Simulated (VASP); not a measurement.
All values below come from PBE GGA, VASP's PBE PAW potentials (set 64) (plane waves; VASP 6.6.1).

VASP ran on this input.

### KPOINTS
```
Automatic mesh
0
Gamma
11 11 1
0 0 0
```

### POSCAR
```
Au(111) slab
1
    2.9382408865     0.0000000000     0.0000000000
   -1.4691204433     2.5445914276     0.0000000000
    0.0000000000     0.0000000000    24.8730899263
Au
4
Direct
  0.0000000000   0.0000000000   0.3553032548
  0.6666670000   0.3333330000   0.4522352696
  0.3333330000   0.6666670000   0.5477647304
  0.0000000000   0.0000000000   0.6446967452
```

**INCAR**
```
LORBIT = 11   ! lm-projected
NELM = 100   ! most electronic steps
IDIPOL = 3
PREC = Normal
ALGO = Normal
SIGMA = 0.1   ! width (eV)
LDIPOL = T
SYSTEM = Au(111) slab
LREAL = F   ! projection in real space or not
EDIFF = 1E-6
LCHARG = F
LWAVE = F
LVHAR = T
LASPH = T   ! aspherical one-centre terms
DIPOL = 0.5 0.5 0.5
ENCUT = 400
ISMEAR = 1   ! Methfessel-Paxton
LMAXMIX = 6
GGA = PE
NELMIN = 4
```

POTCAR, in this order: Au (PBE.64 set). Program: vasp_std. Read from the step before: WAVECAR.

Output

File OSZICAR:
```
       N       E                     dE             d eps       ncg     rms          rms(c)
DAV:   1    -0.122389170860E+02   -0.12239E+02   -0.24174E-07   460   0.456E-03    0.715E-04
DAV:   2    -0.122389170873E+02   -0.13729E-08   -0.12908E-07   450   0.437E-03    0.579E-04
DAV:   3    -0.122389170887E+02   -0.13206E-08   -0.20382E-08   416   0.115E-03    0.400E-04
DAV:   4    -0.122389170863E+02    0.23433E-08   -0.82796E-09   416   0.637E-04
   1 F= -.12238917E+02 E0= -.12239045E+02  d E =0.383416E-03
```

**OUTCAR**
```
------------------------ aborting loop because EDIFF is reached ----------------------------------------
  FORCE on cell =-STRESS in cart. coord.  units (eV):
  Direction    XX          YY          ZZ          XY          YZ          ZX
  --------------------------------------------------------------------------------------
  Total       -2.1707835     -2.1707838     -0.2537543      0.0000000     -0.0000000     -0.0000000
  in kB      -18.7021652    -18.7021678     -2.1861942      0.0000000     -0.0000000     -0.0000000
  external PRESSURE =     -13.1968424 kB  Pullay stress =       0.0000000 kB
  volume of cell :      185.97
      direct lattice vectors                 reciprocal lattice vectors
     2.938240887  0.000000000  0.000000000     0.340339693  0.196495199  0.000000000
    -1.469120443  2.544591428  0.000000000     0.000000000  0.392990399  0.000000000
     0.000000000  0.000000000 24.873089926     0.000000000  0.000000000  0.040204092
 POSITION                                       TOTAL-FORCE (eV/Angst)
 -----------------------------------------------------------------------------------
      0.00000      0.00000      8.83749        -0.000000      0.000000      0.029721
      1.46912      0.84820     11.24849         0.000000     -0.000000     -0.000468
     -0.00000      1.69640     13.62460        -0.000000      0.000000      0.000468
      0.00000      0.00000     16.03560        -0.000000      0.000000     -0.029721
 -----------------------------------------------------------------------------------
    total drift:                                0.000000      0.000000      0.000000
  FREE ENERGIE OF THE ION-ELECTRON SYSTEM (eV)
  ---------------------------------------------------
  free  energy   TOTEN  =       -12.2389170863 eV

  energy  without entropy=      -12.2393005024  energy(sigma->0) =      -12.23904489

 total charge

# of ion       s       p       d       tot
------------------------------------------
    1        0.547   0.239   8.764   9.550
    2        0.513   0.309   8.773   9.595
    3        0.513   0.309   8.773   9.595
    4        0.547   0.239   8.764   9.550
--------------------------------------------------
tot          2.119   1.097  35.074  38.290
```
(Selected blocks of OUTCAR.)

File OUTCAR:
```
 val. band max:       -0.0561781166   @ k =   0.3636   0.0000   0.0000

 cond. band min:       0.0471198664   @ k =   0.0909   0.0909   0.0000


 Fermi energy:        -0.0375044172

 k-point     1 :       0.0000    0.0000    0.0000
  band No.  band energies     occupation
      1      -8.6909      2.00000
      2      -7.5170      2.00000
      3      -6.5383      2.00000
      4      -6.5023      2.00000
      5      -4.2325      2.00000
      6      -4.1538      2.00000
      7      -4.1537      2.00000
      8      -4.0908      2.00000
      9      -4.0908      2.00000
     10      -4.0807      2.00000
     11      -3.6866      2.00000
     12      -3.6866      2.00000
     13      -3.6150      2.00000
     14      -3.6150      2.00000
     15      -3.2515      2.00000
     16      -2.8034      2.00000
     17      -2.8034      2.00000
     18      -2.5429      2.00000
     19      -2.5429      2.00000
     20      -2.0540      2.00000
     21      -2.0540      2.00000
     22      -1.7619      2.00000
     23      -1.7618      2.00000
     24      -0.9295      2.00000
     25       0.4881     -0.00000
     26       4.6439      0.00000

 k-point     2 :       0.0909    0.0000    0.0000
  band No.  band energies     occupation
      1      -8.4511      2.00000
      2      -7.2830      2.00000
      3      -6.3075      2.00000
      4      -6.2967      2.00000
      5      -4.3739      2.00000
      6      -4.2922      2.00000
      7      -4.2215      2.00000
      8      -4.0061      2.00000
      9      -3.9792      2.00000
     10      -3.9211      2.00000
     11      -3.7832      2.00000
     12      -3.7198      2.00000
     13      -3.5632      2.00000
     14      -3.4762      2.00000
     15      -3.4608      2.00000
     16      -2.8771      2.00000
     17      -2.8679      2.00000
     18      -2.5328      2.00000
     19      -2.4816      2.00000
     20      -2.3132      2.00000
     21      -2.0596      2.00000
     22      -1.9128      2.00000
...
```

Unless said otherwise, spin-orbit coupling is left out, though it shifts the bands of the heavy elements here.

The cell is a thin slab with vacuum, built from Au (fcc): (111) face.
